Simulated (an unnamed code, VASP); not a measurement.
**Two plane-wave programs on BeCuI3**

```
Cu Be I
1.0
     5.09415    0.00000    0.00000
     0.00000    5.09415    0.00000
     0.00000    0.00000    5.09415
Cu Be I
1 1 3
Direct
  0.00000 0.00000 0.00000
  0.50000 0.50000 0.50000
  0.50000 0.50000 0.00000
  0.50000 0.00000 0.50000
  0.00000 0.50000 0.50000
```

The cell comes from a database or a generator and needn't be the stable form of this composition.

Alike in both runs: task single point; functional LDA; k mesh 4 × 4 × 4; occupations gaussian, width 0.05 eV; no spin polarisation.

```csv
,VASP,unnamed code
version,VASP 6.6.1,unnamed code
potentials or method,"VASP PAW LDA potentials, release 64 (Cu, Be, I)","scalar-relativistic, plane waves, PAW"
plane-wave cutoff (eV),520,420
valence electrons in the cell,34,72
```

The unnamed code gave:

* gap on the k mesh at the Fermi level (eV): none
* pressure (GPa): 0.3

Problem. Which values does VASP return?

Solution. gap on the k mesh at the Fermi level (eV): none; pressure (GPa): 0.5.

A gap of «none» marks a metal or a gap that the smearing closes. The two sets of potentials don't hold the same shells in valence.

Caveats: the run has no spin polarisation; semilocal functionals often make such compounds metallic where correlation or magnetic order opens a gap, which also shifts bond lengths. Spin-orbit coupling is left out, which matters for the levels of I.

How long it took:

- unnamed code: 8 s of wall time on 1 thread of an Arm Neoverse N1, started by `dft run input.yaml --threads 1 --pin off --max-ram 1228MiB --backend cpu --events-out ev --progress --plain --runs-dir out`.

Each time is that of a single run on a shared host, so it is rough. A run may also have computed things that aren't shown. The unnamed code was a development build. These times show the scale of the cost.
